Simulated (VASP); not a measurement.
# TaHO₂F₂: screened Coulomb integrals of an active space by constrained RPA

TaHO₂F₂, molecule in box, 6 atoms in the cell. PBE, constrained RPA for the effective Coulomb interaction; PAW potentials O_GW, Ta_sv_GW, F_GW, H_GW (PBE set).

Room added around the molecule (Å): 8; Target states: HOMO-1 to LUMO+1; Empty bands asked for: 406; Cutoff of the response function (eV): 80.

## Input

INCAR.step1:
```
ENCUT = 490
PREC = Accurate
ISMEAR = -1
SIGMA = 0.02
LASPH = True
EDIFF = 1E-7
GGA = PE
ALGO = Normal
NELM = 150
LWAVE = True
LCHARG = False
```

INCAR.step2, as INCAR.step1 but for:
```
- NELM = 150
+ NELM = 40
+ NELMIN = 12
+ NBANDS = 426
+ LOPTICS = True
```

INCAR.step3:
```
ENCUT = 490 ; PREC = Accurate
ISMEAR = -1 ; SIGMA = 0.02
LASPH = T ; GGA = PE
ALGO = CRPA ; NBANDS = 428
ENCUTGW = 80 ; PRECFOCK = Fast
LOCALIZED_BASIS = BLOCH ; LWAVE = F
LCHARG = F ; NCRPA_BANDS = 19 20 21 22
NTARGET_STATES = 19 20 21 22
```

KPOINTS:
```
k-points
0
Gamma
  1 1 1
```

POSCAR:
```
TaHO2F2
1.0
   11.0800000000      0.0000000000      0.0000000000
    0.0000000000     10.9800000000      0.0000000000
    0.0000000000      0.0000000000     11.0900000000
O Ta F H
2 1 2 1
Direct
    0.3609250800      0.4633515500      0.5924481500
    0.6200406200      0.4327322400      0.5582461700
    0.4717193100      0.4742623000      0.4853606800
    0.4358619200      0.3643624800      0.3608521200
    0.4764666100      0.6356375200      0.4298872900
    0.6390749200      0.4088342400      0.6391478800
```

Commands (each step's output is kept before the next begins):
```
cat potpaw_PBE.64/O_GW/POTCAR potpaw_PBE.64/Ta_sv_GW/POTCAR potpaw_PBE.64/F_GW/POTCAR potpaw_PBE.64/H_GW/POTCAR > POTCAR
cp INCAR.step1 INCAR
mpirun -np 4 vasp_std > vasp.out
cp INCAR.step2 INCAR
mpirun -np 4 vasp_std > vasp.out
cp INCAR.step3 INCAR
mpirun -np 4 vasp_std > vasp.out
```

## Result

- Screened Coulomb integral, mean over all pairs of target states (eV): 7.66
- Bare Coulomb integral, mean over all pairs (eV): 10.21
- Screened exchange between different states, mean (eV): 0.29
- Bare exchange between different states, mean (eV): 0.48

Target levels:

| Band | Energy (eV) | Occupation |
|---|---|---|
| 19 | -7.97 | 1.00 |
| 20 | -7.85 | 1.00 |
| 21 | -1.64 | 0.00 |
| 22 | -1.48 | 0.00 |

Screened density-density integrals (eV):

| Band | 19 | 20 | 21 | 22 |
|---|---|---|---|---|
| 19 | 9.40 | 8.34 | 7.02 | 6.98 |
| 20 | 8.34 | 9.49 | 6.91 | 7.05 |
| 21 | 7.02 | 6.91 | 7.89 | 7.45 |
| 22 | 6.98 | 7.05 | 7.45 | 8.26 |

Screened exchange integrals (eV):

| Band | 19 | 20 | 21 | 22 |
|---|---|---|---|---|
| 19 | 9.40 | 0.57 | 0.31 | 0.11 |
| 20 | 0.57 | 9.49 | 0.10 | 0.28 |
| 21 | 0.31 | 0.10 | 7.89 | 0.36 |
| 22 | 0.11 | 0.28 | 0.36 | 8.26 |

Bare density-density integrals (eV):

| Band | 19 | 20 | 21 | 22 |
|---|---|---|---|---|
| 19 | 14.42 | 13.33 | 8.20 | 8.18 |
| 20 | 13.33 | 14.68 | 8.08 | 8.19 |
| 21 | 8.20 | 8.08 | 10.62 | 10.20 |
| 22 | 8.18 | 8.19 | 10.20 | 11.28 |

Limits: another level lies only 0.13 eV from the targets, so small changes of the settings can swap it in.

VASP 6.6.1 took 152 s on 4 cores (AMD EPYC 9R45 (Zen 5)), a shared host.
